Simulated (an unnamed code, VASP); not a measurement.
# Cross-check of SnTeSe between VASP and the unnamed code

One calculation is typed for both programs; each brings its own data sets. How far apart do they land? The cell is taken from a series of runs on this material, whose earlier steps may have relaxed, scaled, displaced or heated it; both programs get it as it stands.

Program: the unnamed code. Level of theory: plane waves, with VASP 6.6.1 beside it; PBE. Results are calculated unless marked as measured.

## (1) Set-up

The cell holds 3 atoms: 1 Sn, 1 Se and 1 Te. Cell: a = 4.152 Å, b = 4.152 Å, c = 30.000 Å, α = 90.0°, β = 90.0°, γ = 120.0°. Vacuum lies along c.

## (2) VASP: zone-centre phonons, PBE

Second derivatives magnify differences that forces hide, and they need a tight electronic threshold.

Lines of VASP's logs that name or quote its potential files are left out.

The input, INCAR:

```
SYSTEM = SnTeSe
PREC = Accurate
ENCUT = 500
EDIFF = 1E-08
NELM = 120
ISMEAR = 1
SIGMA = 0.2
LREAL = .FALSE.
ALGO = Normal
GGA = PE
NBANDS = 19
LORBIT = 11
LWAVE = .FALSE.
LCHARG = .FALSE.
ISIF = 2
IBRION = 8
LASPH = .TRUE.
GGA_COMPAT = .FALSE.
EFERMI = MIDGAP
NELMDL = -8
KPAR = 2
```

The input, POSCAR:

```
SnTeSe
1.0
    4.1523167699      0.0000000000      0.0000000000
   -2.0761583849      3.5960118073      0.0000000000
    0.0000000000      0.0000000000     30.0000000000
Sn Se Te
1 1 1
Direct
    0.0000000000      0.0000000000      0.3348244535
    0.3333333333      0.6666666667      0.3855190964
    0.6666666667      0.3333333333      0.2763231166
```

The input, KPOINTS:

```
Automatic mesh
0
Gamma
12 12 1
0 0 0
```

Potentials, in the order of the species: Sn_d, Se and Te (PBE family, release 64).

Run with:

```console
> mpirun -np 2 vasp_std
```

Numbers of over 12 decimals in the logs are rounded to 6 here.

Log:

```text
[banner, memory and clock lines left out]
running    2 mpi-ranks, on    1 nodes
 distrk:  each k-point on    1 cores,    2 groups
 distr:  one band on    1 cores,    1 groups

 POSCAR found type information on POSCAR SnSeTe
 POSCAR found :  3 types and       3 ions
 LDA part: xc-table for (Slater+PW92), standard interpolation
 POSCAR, INCAR and KPOINTS ok, starting setup
 FFT: planning ... GRIDC
 FFT: planning ... GRID_SOFT
 FFT: planning ... GRID
 WAVECAR not read
 entering main loop
       N       E                     dE             d eps       ncg     rms          rms(c)
DAV:   1     0.166671089200E+03    0.16667E+03   -0.98193E+03   874   0.953E+02
DAV:   2     0.802718296154E+01   -0.15864E+03   -0.15530E+03   955   0.210E+02
DAV:   3    -0.106194727654E+02   -0.18647E+02   -0.18574E+02   955   0.805E+01
DAV:   4    -0.111507798284E+02   -0.53131E+00   -0.53059E+00   985   0.169E+01
DAV:   5    -0.111635188666E+02   -0.12739E-01   -0.12739E-01  1067   0.237E+00
DAV:   6    -0.111636545656E+02   -0.13570E-03   -0.13570E-03  1031   0.225E-01
DAV:   7    -0.111636602366E+02   -0.56710E-05   -0.56712E-05  1111   0.398E-02
DAV:   8    -0.111636603200E+02   -0.83415E-07   -0.83193E-07  1034   0.495E-03    0.527E+00
DAV:   9    -0.109475119800E+02    0.21615E+00   -0.73610E-01   898   0.658E+00    0.325E+00
DAV:  10    -0.109443172424E+02    0.31947E-02   -0.28778E-01   773   0.306E+00    0.905E-01
DAV:  11    -0.109404201124E+02    0.38971E-02   -0.47740E-02   921   0.127E+00    0.328E-01
DAV:  12    -0.109397942789E+02    0.62583E-03   -0.41409E-03   955   0.485E-01    0.224E-01
DAV:  13    -0.109399388133E+02   -0.14453E-03   -0.15984E-03   873   0.184E-01    0.699E-02
DAV:  14    -0.109399323775E+02    0.64358E-05   -0.41574E-04   952   0.101E-01    0.278E-02
[...]
DAV:  24    -0.109400775908E+02   -0.17397E-05   -0.24628E-08   697   0.482E-04    0.178E-04
DAV:  25    -0.109400779584E+02   -0.36753E-06   -0.22036E-09   824   0.250E-04    0.156E-04
DAV:  26    -0.109400782798E+02   -0.32141E-06   -0.16631E-09   779   0.183E-04    0.956E-05
DAV:  27    -0.109400784257E+02   -0.14589E-06    0.70463E-10   827   0.931E-05    0.384E-05
DAV:  28    -0.109400785262E+02   -0.10055E-06    0.78407E-10   632   0.763E-05    0.175E-05
DAV:  29    -0.109400785614E+02   -0.35136E-07    0.12182E-09   760   0.376E-05    0.501E-06
DAV:  30    -0.109400785904E+02   -0.29018E-07    0.12063E-09   614   0.355E-05    0.826E-06
DAV:  31    -0.109400785953E+02   -0.49504E-08    0.13446E-09   628   0.153E-05
   1 F= -.10940079E+02 E0= -.10941312E+02  d E =0.370022E-02
 Linear response reoptimize wavefunctions to high precision
DAV:   1    -0.109400785994E+02   -0.40304E-08    0.13452E-09   724   0.151E-05
DAV:   2    -0.109400785993E+02    0.10914E-10    0.13501E-09   532   0.570E-06
DAV:   3    -0.109400785994E+02   -0.58208E-10    0.13455E-09   487   0.299E-06
 Linear response DOF=           6
 Linear response progress:
  Degree of freedom:   1/  6
       N       E                     dE             d eps       ncg     rms          rms(c)
RMM:   1    -0.210744839097E+00   -0.21074E+00    0.55688E-01  3321   0.123E+01
RMM:   2    -0.216104522931E+00   -0.53597E-02   -0.14921E-02  5098   0.855E-01    0.809E-02
RMM:   3    -0.215982625336E+00    0.12190E-03   -0.12601E-03  5541   0.246E-01    0.425E-02
RMM:   4    -0.215753897101E+00    0.22873E-03   -0.13500E-04  5722   0.811E-02    0.208E-02
RMM:   5    -0.215633495094E+00    0.12040E-03   -0.23404E-05  5576   0.345E-02    0.572E-03
RMM:   6    -0.215634096105E+00   -0.60101E-06   -0.33269E-06  6256   0.132E-02    0.278E-03
RMM:   7    -0.215644312036E+00   -0.10216E-04   -0.64477E-07  5966   0.503E-03    0.377E-04
RMM:   8    -0.215643628919E+00    0.68312E-06   -0.24619E-07  6350   0.203E-03    0.252E-04
RMM:   9    -0.215645434213E+00   -0.18053E-05   -0.94331E-08  6042   0.898E-04    0.286E-05
RMM:  10    -0.215645620923E+00   -0.18671E-06   -0.33811E-08  6542   0.408E-04    0.183E-05
RMM:  11    -0.215645673486E+00   -0.52563E-07   -0.20494E-08  6274   0.193E-04    0.152E-05
RMM:  12    -0.215645719757E+00   -0.46271E-07   -0.17436E-08  6276   0.101E-04    0.494E-06
RMM:  13    -0.215645685334E+00    0.34423E-07   -0.66565E-09  6392   0.540E-05    0.236E-06
RMM:  14    -0.215645669589E+00    0.15745E-07   -0.44610E-09  6394   0.301E-05    0.233E-06
RMM:  15    -0.215645660706E+00    0.88838E-08   -0.24364E-09  5918   0.171E-05    0.147E-06
 first order change of Fermi-energy  -0.33248E-04
 force on displaced ion       1 direction 1 :  -2.984  -0.000   0.000
 Linear response progress:
  Degree of freedom:   2/  6
       N       E                     dE             d eps       ncg     rms          rms(c)
RMM:   1    -0.232588950750E+00   -0.23259E+00    0.61461E-01   859   0.128E+01
RMM:   2    -0.236934803478E+00   -0.43459E-02   -0.16838E-02  1315   0.888E-01    0.111E-01
RMM:   3    -0.236113188453E+00    0.82162E-03   -0.18309E-03  1458   0.273E-01    0.717E-02
RMM:   4    -0.235693200799E+00    0.41999E-03   -0.23285E-04  1426   0.101E-01    0.420E-02
RMM:   5    -0.235261892150E+00    0.43131E-03   -0.98958E-05  1464   0.631E-02    0.131E-02
RMM:   6    -0.235215488810E+00    0.46403E-04   -0.14400E-05  1541   0.252E-02    0.660E-03
RMM:   7    -0.235278042932E+00   -0.62554E-04   -0.30999E-06  1490   0.110E-02    0.131E-03
[...]
RMM:  12    -0.235283531800E+00    0.31481E-06   -0.73091E-08  1588   0.366E-04    0.141E-04
RMM:  13    -0.235282643583E+00    0.88822E-06    0.21253E-08  1467   0.358E-04    0.536E-05
RMM:  14    -0.235282561988E+00    0.81595E-07    0.14335E-07  1492   0.198E-04    0.415E-05
RMM:  15    -0.235282190975E+00    0.37101E-06   -0.26665E-08  1525   0.103E-04    0.138E-05
RMM:  16    -0.235282191830E+00   -0.85500E-09    0.27834E-08  1581   0.469E-05    0.997E-06
 first order change of Fermi-energy   0.16165E+01
 force on displaced ion       1 direction 3 :  -0.000  -0.000 -10.566
 Linear response progress:
  Degree of freedom:   3/  6
       N       E                     dE             d eps       ncg     rms          rms(c)
RMM:   1    -0.810349855730E-01   -0.81035E-01    0.84057E-02  6434   0.133E+00
RMM:   2    -0.803207139384E-01    0.71427E-03   -0.25725E-03  4802   0.247E-01    0.863E-02
RMM:   3    -0.804889003024E-01   -0.16819E-03   -0.17642E-04  5392   0.723E-02    0.449E-02
RMM:   4    -0.807497640352E-01   -0.26086E-03   -0.62977E-05  5460   0.438E-02    0.735E-03
RMM:   5    -0.807652476553E-01   -0.15484E-04   -0.48501E-06  5810   0.135E-02    0.331E-03
RMM:   6    -0.807619402337E-01    0.33074E-05   -0.37232E-07  5747   0.352E-03    0.121E-03
RMM:   7    -0.807677343921E-01   -0.57942E-05   -0.12221E-07  5734   0.134E-03    0.372E-04
RMM:   8    -0.807696837816E-01   -0.19494E-05    0.15043E-08  5884   0.515E-04    0.749E-05
RMM:   9    -0.807695575391E-01    0.12624E-06    0.11336E-07  5990   0.198E-04    0.152E-05
RMM:  10    -0.807696089395E-01   -0.51400E-07   -0.83855E-08  6464   0.630E-05    0.947E-06
RMM:  11    -0.807696531417E-01   -0.44202E-07    0.43149E-08  5769   0.225E-05    0.407E-06
RMM:  12    -0.807696707210E-01   -0.17579E-07    0.19757E-08  6156   0.795E-06    0.139E-06
RMM:  13    -0.807696709120E-01   -0.19098E-09   -0.33974E-10  4922   0.253E-06    0.709E-07
 first order change of Fermi-energy   0.55123E-04
 force on displaced ion       2 direction 1 :  -1.672  -0.001  -0.000
 Linear response progress:
  Degree of freedom:   4/  6
       N       E                     dE             d eps       ncg     rms          rms(c)
RMM:   1    -0.109399083854E+00   -0.10940E+00    0.82995E-02  1624   0.136E+00
RMM:   2    -0.108120934971E+00    0.12781E-02   -0.23243E-03  1292   0.229E-01    0.751E-02
RMM:   3    -0.107910136410E+00    0.21080E-03   -0.21365E-04  1403   0.773E-02    0.384E-02
RMM:   4    -0.107874233892E+00    0.35903E-04   -0.52769E-05  1407   0.365E-02    0.230E-02
RMM:   5    -0.107859603803E+00    0.14630E-04   -0.25960E-05  1395   0.270E-02    0.803E-03
RMM:   6    -0.107856760592E+00    0.28432E-05   -0.21716E-06  1453   0.899E-03    0.344E-03
RMM:   7    -0.107855366376E+00    0.13942E-05   -0.42811E-07  1386   0.353E-03    0.807E-04
RMM:   8    -0.107856799170E+00   -0.14328E-05   -0.10289E-08  1359   0.130E-03    0.381E-04
RMM:   9    -0.107857983170E+00   -0.11840E-05   -0.19682E-08  1442   0.780E-04    0.163E-04
RMM:  10    -0.107858782209E+00   -0.79904E-06    0.13197E-08  1445   0.442E-04    0.869E-05
RMM:  11    -0.107860240078E+00   -0.14579E-05   -0.19625E-07  1422   0.482E-04    0.692E-05
RMM:  12    -0.107860934074E+00   -0.69400E-06    0.34441E-07  1484   0.254E-04    0.340E-05
RMM:  13    -0.107861076929E+00   -0.14285E-06   -0.27661E-07  1447   0.121E-04    0.250E-05
RMM:  14    -0.107861033990E+00    0.42939E-07   -0.83402E-08  1448   0.929E-05    0.107E-05
RMM:  15    -0.107861044654E+00   -0.10664E-07   -0.19301E-09  1520   0.368E-05    0.583E-06
RMM:  16    -0.107861067659E+00   -0.23005E-07   -0.10535E-08  1460   0.414E-05    0.384E-06
RMM:  17    -0.107861060427E+00    0.72320E-08    0.61978E-08  1454   0.164E-05    0.239E-06
 first order change of Fermi-energy  -0.20780E+00
 force on displaced ion       2 direction 3 :   0.000  -0.000  -6.259
 Linear response progress:
  Degree of freedom:   5/  6
       N       E                     dE             d eps       ncg     rms          rms(c)
RMM:   1    -0.448167671992E-01   -0.44817E-01    0.35146E-02  6345   0.888E-01
RMM:   2    -0.446151635382E-01    0.20160E-03   -0.20839E-03  5042   0.227E-01    0.668E-02
RMM:   3    -0.447271071688E-01   -0.11194E-03   -0.15208E-04  5468   0.685E-02    0.446E-02
RMM:   4    -0.448630543367E-01   -0.13595E-03   -0.25623E-05  5575   0.303E-02    0.132E-02
RMM:   5    -0.449152542809E-01   -0.52200E-04   -0.24801E-06  5939   0.107E-02    0.337E-03
RMM:   6    -0.449184399860E-01   -0.31857E-05   -0.44574E-07  5616   0.387E-03    0.570E-04
RMM:   7    -0.449203053213E-01   -0.18653E-05   -0.33396E-07  5832   0.103E-03    0.243E-04
RMM:   8    -0.449212862064E-01   -0.98089E-06   -0.56827E-08  5553   0.420E-04    0.432E-05
RMM:   9    -0.449212779004E-01    0.83060E-08   -0.28531E-08  6340   0.134E-04    0.198E-05
 first order change of Fermi-energy  -0.65021E-04
 force on displaced ion       3 direction 1 :  -1.923  -0.000   0.000
 Linear response progress:
  Degree of freedom:   6/  6
       N       E                     dE             d eps       ncg     rms          rms(c)
RMM:   1    -0.732333832057E-01   -0.73233E-01    0.45182E-02  1615   0.964E-01
RMM:   2    -0.727924674630E-01    0.44092E-03   -0.19550E-03  1355   0.214E-01    0.902E-02
RMM:   3    -0.725728589658E-01    0.21961E-03   -0.25862E-04  1417   0.779E-02    0.537E-02
RMM:   4    -0.725570565023E-01    0.15802E-04   -0.46591E-05  1406   0.319E-02    0.326E-02
RMM:   5    -0.725301545772E-01    0.26902E-04   -0.17644E-05  1381   0.217E-02    0.102E-02
RMM:   6    -0.725301543406E-01    0.23651E-09   -0.13185E-06  1467   0.732E-03    0.690E-03
RMM:   7    -0.725304773338E-01   -0.32299E-06   -0.46190E-07  1324   0.413E-03    0.206E-03
RMM:   8    -0.725314004438E-01   -0.92311E-06    0.83548E-08  1354   0.151E-03    0.663E-04
RMM:   9    -0.725339559421E-01   -0.25555E-05   -0.15058E-07  1370   0.106E-03    0.436E-04
RMM:  10    -0.725349910311E-01   -0.10351E-05   -0.14986E-07  1530   0.507E-04    0.310E-04
RMM:  11    -0.725368400795E-01   -0.18490E-05   -0.54196E-07  1472   0.541E-04    0.124E-04
RMM:  12    -0.725370154661E-01   -0.17539E-06   -0.69691E-07  1560   0.176E-04    0.568E-05
RMM:  13    -0.725372998742E-01   -0.28441E-06    0.86808E-09  1495   0.241E-04    0.300E-05
RMM:  14    -0.725373038352E-01   -0.39610E-08   -0.69288E-08  1549   0.792E-05    0.287E-05
 first order change of Fermi-energy  -0.14070E+01
 force on displaced ion       3 direction 3 :  -0.000   0.000  -5.578
 Linear response finished
```

Hardware: 2 MPI ranks of AMD EPYC 7R43 (Zen 3), shared host.

From OUTCAR (step 2):

```text
ion  position               nearest neighbor table
   1  0.000  0.000  0.335-   2 2.84   2 2.84   2 2.84   3 2.97   3 2.97   3 2.97
   2  0.333  0.667  0.386-   1 2.84   1 2.84   1 2.84
   3  0.667  0.333  0.276-   1 2.97   1 2.97   1 2.97

  LATTYP: Found a hexagonal cell.
 ALAT       =     4.1523167699
 C/A-ratio  =     7.2248823157

 Subroutine GETGRP returns: Found  6 space group operations
 (whereof  6 operations were pure point group operations)

The static configuration has the point symmetry C_3v.

 Found     19 irreducible k-points:

   k-points           NKPTS =     19   k-points in BZ     NKDIM =     19   number of bands    NBANDS=     19

   dimension x,y,z NGX =    30 NGY =   30 NGZ =  224
   dimension x,y,z NGXF=    60 NGYF=   60 NGZF=  448

   ENCUT  =  500.0 eV  36.75 Ry    6.06 a.u.   7.57  7.57 54.70*2*pi/ulx,y,z

   NELECT =      26.0000    total number of electrons

 k-points in reciprocal lattice and weights: Automatic mesh
   0.00000000  0.00000000  0.00000000       0.007
   0.08333333  0.00000000  0.00000000       0.042
   0.16666667  0.00000000  0.00000000       0.042
   0.25000000  0.00000000  0.00000000       0.042
   0.33333333  0.00000000  0.00000000       0.042
   0.41666667  0.00000000  0.00000000       0.042
   0.50000000  0.00000000  0.00000000       0.021
   0.08333333  0.08333333  0.00000000       0.042
   0.16666667  0.08333333  0.00000000       0.083
[...]
0.33333333  0.25000000  0.00000000       0.083
   0.33333333  0.33333333  0.00000000       0.014

 average (electrostatic) potential at core
       1-110.6132       2 -61.2768       3 -97.2002

  Total       -1.7933953     -1.7933953      0.0189684     -0.0000000      0.0000000      0.0000000
  in kB       -6.4143666     -6.4143666      0.0678434     -0.0000000      0.0000000      0.0000000
  external PRESSURE =      -4.2536299 kB  Pullay stress =       0.0000000 kB

  energy-cutoff  :      500.00
  volume of cell :      447.95
      direct lattice vectors                 reciprocal lattice vectors
     4.152316770  0.000000000  0.000000000     0.240829411  0.139042925  0.000000000
    -2.076158385  3.596011807  0.000000000     0.000000000  0.278085850  0.000000000
     0.000000000  0.000000000 30.000000000     0.000000000  0.000000000  0.033333333

 POSITION                                       TOTAL-FORCE (eV/Angst)
 -----------------------------------------------------------------------------------
      0.00000      0.00000     10.04473        -0.000000     -0.000000     -0.007291
     -0.00000      2.39734     11.56557        -0.000000      0.000000      0.013033
      2.07616      1.19867      8.28969         0.000000     -0.000000     -0.005743
 -----------------------------------------------------------------------------------
    total drift:                               -0.000000     -0.000000     -0.000175

 Eigenvectors and eigenvalues of the dynamical matrix
 ----------------------------------------------------

   1 f  =    6.024589 THz    37.853609 2PiTHz  200.958655 cm-1    24.915687 meV
             X         Y         Z           dx          dy          dz
      0.000000  0.000000 10.044734     0.000000   -0.000000   -0.755594
     -0.000000  2.397341 11.565573     0.000000   -0.000000    0.606097
      2.076158  1.198671  8.289693    -0.000000    0.000000    0.248443

   2 f  =    3.938755 THz    24.747926 2PiTHz  131.382716 cm-1    16.289373 meV
             X         Y         Z           dx          dy          dz
      0.000000  0.000000 10.044734     0.000000   -0.000000    0.257907
     -0.000000  2.397341 11.565573    -0.000000    0.000000    0.623913
      2.076158  1.198671  8.289693    -0.000000    0.000000   -0.737710

   3 f  =    3.125180 THz    19.636082 2PiTHz  104.244769 cm-1    12.924698 meV
             X         Y         Z           dx          dy          dz
      0.000000  0.000000 10.044734     0.517933    0.589129    0.000000
     -0.000000  2.397341 11.565573    -0.343923   -0.391199    0.000000
      2.076158  1.198671  8.289693    -0.222299   -0.252856    0.000000

   4 f  =    3.125180 THz    19.636082 2PiTHz  104.244769 cm-1    12.924698 meV
             X         Y         Z           dx          dy          dz
      0.000000  0.000000 10.044734    -0.589129    0.517933    0.000000
     -0.000000  2.397341 11.565573     0.391199   -0.343923    0.000000
      2.076158  1.198671  8.289693     0.252856   -0.222299   -0.000000

   5 f  =    2.288118 THz    14.376669 2PiTHz   76.323400 cm-1     9.462891 meV
             X         Y         Z           dx          dy          dz
      0.000000  0.000000 10.044734    -0.105733   -0.120266   -0.000000
     -0.000000  2.397341 11.565573    -0.458577   -0.521609   -0.000000
      2.076158  1.198671  8.289693     0.463127    0.526784   -0.000000

   6 f  =    2.288118 THz    14.376669 2PiTHz   76.323400 cm-1     9.462891 meV
             X         Y         Z           dx          dy          dz
      0.000000  0.000000 10.044734    -0.120266    0.105733    0.000000
     -0.000000  2.397341 11.565573    -0.521609    0.458577    0.000000
      2.076158  1.198671  8.289693     0.526784   -0.463127   -0.000000

   7 f/i=    0.014225 THz     0.089377 2PiTHz    0.474488 cm-1     0.058829 meV
             X         Y         Z           dx          dy          dz
      0.000000  0.000000 10.044734    -0.000000   -0.000000    0.602131
     -0.000000  2.397341 11.565573    -0.000000   -0.000000    0.493334
      2.076158  1.198671  8.289693    -0.000000   -0.000000    0.627741

   8 f/i=    0.019945 THz     0.125321 2PiTHz    0.665309 cm-1     0.082488 meV
             X         Y         Z           dx          dy          dz
      0.000000  0.000000 10.044734    -0.417489    0.429805    0.000000
     -0.000000  2.397341 11.565573    -0.345798    0.356000    0.000000
      2.076158  1.198671  8.289693    -0.437714    0.450627    0.000000

   9 f/i=    0.019945 THz     0.125321 2PiTHz    0.665309 cm-1     0.082488 meV
             X         Y         Z           dx          dy          dz
      0.000000  0.000000 10.044734     0.429805    0.417489    0.000000
     -0.000000  2.397341 11.565573     0.356000    0.345798    0.000000
      2.076158  1.198671  8.289693     0.450627    0.437714    0.000000

 ELASTIC MODULI CONTR FROM IONIC RELAXATION (kBar)
 Direction    XX          YY          ZZ          XY          YZ          ZX
 --------------------------------------------------------------------------------
 XX         -33.3355    -23.7926    -58.9358     -0.0000      1.1417      0.0000
 YY         -23.7926    -33.3355    -58.9358     -0.0000     -1.1417     -0.0000
 ZZ         -58.9358    -58.9358   -123.4053     -0.0000      0.0000      0.0000
 XY          -0.0000     -0.0000     -0.0000     -4.7715     -0.0000      2.5902
 YZ           1.1417     -1.1417      0.0000     -0.0000    -19.6658     -0.0000
 ZX           0.0000     -0.0000      0.0000      2.5902     -0.0000    -61.6255
 --------------------------------------------------------------------------------
```

(Part 1 of 2 ends here.)

[Lines on the potential files, build, host, timing and source positions are cut from VASP's logs without a mark.]

[Logs are printed without paths, hosts, clocks, repeated set-up lines and the standing remarks that a program may print on its own settings, such as how far it seeks lower states.]

[Hosts, paths, dates, database ids (printed as entryN), source tags and the programs' standing remarks are cut or masked in the printed files.]

[VASP runs that did not converge can be left out without a line of their own.]
